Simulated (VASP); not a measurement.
Calculation: PBE GGA, VASP's PBE PAW potentials (set 64) (plane waves; VASP).

A VASP calculation is set up with these files.

POSCAR:
```
AsGe62
1
   11.5673955216     0.0000000000     0.0000000000
    0.0000000000    11.5673955216     0.0000000000
    0.0000000000     0.0000000000    11.5673955216
Ge As
62 1
Direct
  0.4975921545   0.0008162844   0.0007718822
  0.6258714085   0.1256283326   0.1259068628
  0.7501188015   0.2497694075   0.0002270262
  0.8740487608   0.3742019501   0.1259136992
  0.7503549842   0.9998389591   0.2496557251
  0.8740814738   0.1257097922   0.3740111223
  0.0005286526   0.9994697420   0.9994454026
  0.1252972300   0.1246063154   0.1246099702
  0.2507731116   0.2490079541   0.0006355658
  0.3788956786   0.3743353330   0.1273879576
  0.5005403728   0.4992554409   0.0005296213
  0.6251876884   0.6211280630   0.1274134735
  0.7509481841   0.7489820747   0.0006656823
  0.8755600327   0.8743236431   0.1244097357
  0.2506905366   0.0007021671   0.2491464185
  0.3787410176   0.1271793744   0.3748007503
  0.5098174955   0.2564574800   0.2569601886
  0.7426371336   0.4900355497   0.2571056901
  0.8723467337   0.6212137212   0.3746492853
  0.5004195762   0.0002062275   0.4994275988
  0.6251462908   0.1270317166   0.6211047460
  0.7427966090   0.2564386807   0.4899431732
  0.8724414226   0.3743080645   0.6210719647
  0.7508751236   0.0006508174   0.7492221501
  0.8753268635   0.1246440124   0.8746879858
  0.9991296211   0.5024104816   0.0009851800
  0.1270653037   0.6235217755   0.1263012519
  0.2490827221   0.7508261986   0.0016046283
  0.3762096603   0.8731753788   0.1261677769
  0.9998691942   0.2497713994   0.2497619124
  0.1256762559   0.3738471077   0.3738868628
  0.2519598417   0.4988122531   0.2520141663
  0.3757290837   0.6244139842   0.3776640242
  0.5009962506   0.7483825411   0.2519518282
  0.6261329766   0.8744280164   0.3738250600
  0.9991776286   0.0009647969   0.5023917147
  0.1269692268   0.1261944267   0.6236555977
  0.2517925655   0.2519918010   0.4990265822
  0.3756892959   0.3776951414   0.6243725653
  0.6224233302   0.6244422949   0.6244497011
  0.7479789311   0.7484963661   0.4990809287
  0.8739019068   0.8732138794   0.6237175966
  0.2490628927   0.0015002025   0.7508773685
  0.3763253386   0.1261696448   0.8730177727
  0.5010544366   0.2519317203   0.7481245457
  0.6261290876   0.3738270758   0.8743200349
  0.7480974942   0.4988869374   0.7482288737
  0.8738493456   0.6235903749   0.8730915687
  0.9993040231   0.7490115155   0.2490501951
  0.1243145517   0.8755545360   0.3749988122
  0.9991960973   0.4992218510   0.4992773422
  0.1226120929   0.6248922330   0.6250556669
  0.2482542694   0.7513282113   0.5028130912
  0.3747261705   0.8767667418   0.6252235087
  0.9992629458   0.2490122846   0.7490950848
  0.1243429607   0.3749640289   0.8755863786
  0.2483726790   0.5027910052   0.7515258618
  0.3747586601   0.6249851558   0.8772191675
  0.4971451746   0.7514366354   0.7517600622
  0.6250614482   0.8754843255   0.8756536831
  0.9983797276   0.7508496306   0.7508910834
  0.1256598029   0.8742619219   0.8743243078
  0.5049186693   0.4953520209   0.4953375347
```

**KPOINTS**
```
K-points
0
gamma
  1 1 1
```

### INCAR
```
# general
SYSTEM      =  AsGe62
PREC        =  Normal
ENCUT       =  400
LREAL       =  Auto
LASPH       =  .TRUE.
ISYM        =  0
NELECT      =  255.0

# electronic loop
EDIFF       =  1E-6   # SCF stop (eV)
NELM        =  100   # most electronic steps
NELMIN      =  4
ALGO        =  Fast   # Davidson, then RMM-DIIS
LMAXMIX     =  4   # l cut-off of mixed one-centre charges

# smearing
ISMEAR      =  0
SIGMA       =  0.05

# functional
GGA         =  PE   # PBE

# spin
ISPIN       =  2
MAGMOM      =  63*0.0476
NUPDOWN     =  3

# output
LWAVE       =  .FALSE.
LCHARG      =  .FALSE.
LORBIT      =  11

# other
LHYPERFINE  =  .TRUE.
```

POTCAR, in this order: Ge As (PBE.64 set). Program: vasp_gam. Read from the step before: WAVECAR.

The cell is charged, with a uniform compensating background, so its total energy depends on the arbitrary zero of the potential and can't be compared directly with a neutral cell's, and its pressure isn't physical. NUPDOWN holds it in a high-spin state (three unpaired electrons), which need not be the ground state.  The supercell is sampled at Γ alone, which is coarse: total energies, pressure and levels can be off, energies of defects by several tenths of an eV.

Problem. Predict the energy per atom (σ→0).

Solution. 
```
Quantity                       Result
---------------------  --------------
energy per atom (σ→0)  -4.258 eV/atom
```

### OSZICAR
```
       N       E                     dE             d eps       ncg     rms          rms(c)
DAV:   1    -0.268256735917E+03   -0.26826E+03   -0.14528E-05   784   0.720E-03    0.248E-03
RMM:   2    -0.268256735399E+03    0.51801E-06   -0.32247E-06   483   0.297E-03    0.113E-03
RMM:   3    -0.268256735339E+03    0.59244E-07   -0.15653E-06   440   0.163E-03    0.629E-04
RMM:   4    -0.268256735370E+03   -0.30711E-07   -0.24739E-07   290   0.740E-04
   1 F= -.26825674E+03 E0= -.26825556E+03  d E =-.234880E-02  mag=     3.0000
```

The cell is a supercell with a defect, built from Ge (diamond): As_Ge-vac_Ge, charge -2.
